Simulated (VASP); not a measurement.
# Harmonic vibrations of a molecule for 10 molecules with nitrogen

PBE, harmonic vibrations, VASP 6.6.1. k mesh: 1 × 1 × 1; ENCUT (eV): 400.

| System | SMILES | Zero-point energy (eV) | Vibrational entropy at 298 K (meV/K) |
|---|---|---|---|
| BCNH₂ | BC#N | 0.738 | 0.150 |
| SiC₃N₃H | N#C[SiH](C#N)C#N | 0.903 | 0.897 |
| BNH₄S | NBS | ? | ? |
| C₃NH₃S | c1cscn1 | 1.457 | 0.136 |
| CAsNH₄ | C1N[AsH]1 | 1.325 | 0.120 |
| AlN₂H₄Br | [NH2][Al]([NH2])[Br] | 1.383 | 0.653 |
| GeNH₂Br | [NH2][Ge][Br] | 0.692 | 0.280 |
| CNH₂Br | N=CBr | 0.808 | 0.089 |
| C₂NH₄Br | CN=CBr | 1.543 | 0.342 |
| CNH₂I | N=CI | 0.793 | 0.107 |

What does the same calculation give for BNH₄S?

## Answer

Zero-point energy (eV): 1.316; Vibrational entropy at 298 K (meV/K): 0.216.

## Input for C₂NH₄Br

INCAR.step1:
```
PREC = Accurate ; ENCUT = 400
EDIFF = 1E-8 ; ISMEAR = 0
SIGMA = 0.01 ; ISYM = 0
LREAL = F ; LASPH = T
NELM = 100 ; ALGO = Normal
LWAVE = F ; LCHARG = F
IBRION = 2 ; NSW = 60
ISIF = 2 ; EDIFFG = -0.002
POTIM = 0.5
```

INCAR.step2, as INCAR.step1 but for:
```
- IBRION = 2
- NSW = 60
- ISIF = 2
- EDIFFG = -0.002
- POTIM = 0.5
+ IBRION = 5
+ NFREE = 2
+ POTIM = 0.015
+ NSW = 1
```

KPOINTS:
```
k-points
0
Gamma
  1 1 1
```

POSCAR.step1:
```
H4C2BrN
1.0
   12.0000000000      0.0000000000      0.0000000000
    0.0000000000     14.0000000000      0.0000000000
    0.0000000000      0.0000000000     12.0000000000
C N Br H
2 1 1 4
Direct
    0.4872333300      0.6145178600      0.5364708300
    0.5628666700      0.4808607100      0.4536125000
    0.5042250000      0.5126321400      0.5303708300
    0.5904666700      0.3482821400      0.4379625000
    0.3978750000      0.6290535700      0.5326708300
    0.5166333300      0.6398750000      0.6173791700
    0.5294916700      0.6547178600      0.4702375000
    0.6042916700      0.5221250000      0.3882875000
```

Commands (each step's output is kept before the next begins):
```
cat potpaw_PBE.64/C/POTCAR potpaw_PBE.64/N/POTCAR potpaw_PBE.64/Br/POTCAR potpaw_PBE.64/H/POTCAR > POTCAR
cp INCAR.step1 INCAR
cp POSCAR.step1 POSCAR
mpirun -np 8 vasp_gam > vasp.out
cp CONTCAR POSCAR
cp INCAR.step2 INCAR
mpirun -np 8 vasp_gam > vasp.out
```

Timing: 10 timed runs behind this (inputs of 5 to 8 atoms) took 17 to 46 min of wall time each (median 29 min), on 4 to 8 MPI ranks of various AMD EPYC and Intel Xeon processors. The hosts were shared, so the times are rough.
